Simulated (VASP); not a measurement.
A run of VASP 6.6.1 is set up as follows.

Contents of INCAR:

```
SYSTEM = BPd3
PREC = Accurate
ENCUT = 520
EDIFF = 1E-6
ISMEAR = 1
SIGMA = 0.15
LREAL = .False.
LASPH = .True.
NELM = 100
ALGO = Normal
ISIF = 2
LWAVE = .False.
LCHARG = .False.
GGA = PE
NBANDS = 24
```

File KPOINTS:

```
regular mesh
0
Gamma
  4 4 4
  0 0 0
```

Contents of POSCAR:

```
BPd3
1.0
    4.2290130000      0.0268490000     -0.0187450000
    0.0268490000      4.0925930000      0.0237660000
   -0.0187450000      0.0237660000      4.1763010000
Pd B
3 1
Direct
    0.0195792428      0.4730041408      0.5449752296
    0.5195447178      0.9965706837      0.4881990946
    0.5101192195      0.5219760509      0.9778792051
    0.5516845499      0.4860618990      0.5064502247
```

Potentials or basis: VASP PAW PBE potentials, release 64 (Pd, B).

Command:

```sh
$ cat potpaw_PBE.64/Pd/POTCAR potpaw_PBE.64/B/POTCAR > POTCAR
$ mpirun -np 1 vasp_std > vasp.out
```

**Question.** What does it give for the pressure?

**Answer.** -1.5 GPa.

**Question.** Predict the largest force.

**Answer.** 1.580 eV/Å.

**Question.** Predict the band gap on the k mesh.

**Answer.** None (metal or under the smearing width).

Stress tensor (GPa, compression positive):
```
-3.05 -0.16  0.31
-0.16  0.17  0.33
 0.31  0.33 -1.52
```

Caveat: the k mesh is coarse (spacing up to 0.38 Å⁻¹), so the values aren't converged.

The PBE single point behind this (4 atoms in its input) needed 36 s of wall time on one MPI rank of Intel Xeon Platinum 8259CL (Skylake/Cascade Lake). The host was shared with other jobs, which can slow a run.
